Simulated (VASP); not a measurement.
A convergence study with VASP on CuZn (CsCl type): a few settings are varied, all else stays as given below, so the limit is that of these other settings. The cell's lengths are 1 % over those of the tabulated start and one atom is moved, so it is off equilibrium.

```
CELL_PARAMETERS angstrom
      2.97950     0.00000     0.00000
      0.00000     2.97950     0.00000
      0.00000     0.00000     2.97950
ATOMIC_POSITIONS crystal
  Zn 0.50000 0.50000 0.50000
  Cu 0.02034 0.00000 0.00000
```

Calculation: PBE GGA, VASP's PBE PAW potentials (set 64) (plane waves; VASP). The last row used: LREAL = Auto, 600 eV cut-off, 10×10×10 Γ-centred mesh, first-order Methfessel-Paxton smearing of 0.10 eV, potentials Zn Cu.

```csv
setting,E (eV/atom),pressure (GPa),largest force (eV/Å),plane waves
"ENCUT = 300, LREAL = .FALSE., PREC = Normal",-2.4995,-2.50,0.255,322
"ENCUT = 400, LREAL = .FALSE., PREC = Normal",-2.4998,-1.73,0.254,500
"ENCUT = 500, LREAL = .FALSE., PREC = Normal",-2.4996,-1.11,0.254,691
"ENCUT = 600, LREAL = .FALSE., PREC = Normal",-2.4995,-1.02,0.254,912
"ENCUT = 500, LREAL = .FALSE., PREC = Accurate",-2.4994,-1.09,0.256,691
"ENCUT = 600, LREAL = .FALSE., PREC = Accurate",-2.4995,-1.03,0.256,912
"ENCUT = 300, LREAL = Auto, PREC = Normal",-2.5000,-2.42,0.256,322
"ENCUT = 400, LREAL = Auto, PREC = Normal",-2.5000,-1.79,0.254,500
"ENCUT = 500, LREAL = Auto, PREC = Normal",-2.4997,-1.04,0.254,691
"ENCUT = 600, LREAL = Auto, PREC = Normal",-2.5000,-0.94,0.256,912
"ENCUT = 300, LREAL = Auto, PREC = Accurate",-2.5001,-2.40,0.253,322
"ENCUT = 400, LREAL = Auto, PREC = Accurate",-2.4999,-1.68,0.257,500
"ENCUT = 500, LREAL = Auto, PREC = Accurate",-2.4997,-1.10,0.256,691
"ENCUT = 600, LREAL = Auto, PREC = Accurate",-2.4998,-1.03,0.256,912
```

Left out are rungs that failed or repeat a setting and relaxations that didn't move; long series are thinned to 24 rows.

The compound is CuZn in the CsCl type structure. The cell was not relaxed at this level, it is distorted from the ideal structure. The electron count is odd and the run is not spin-polarised, which forces a metal.
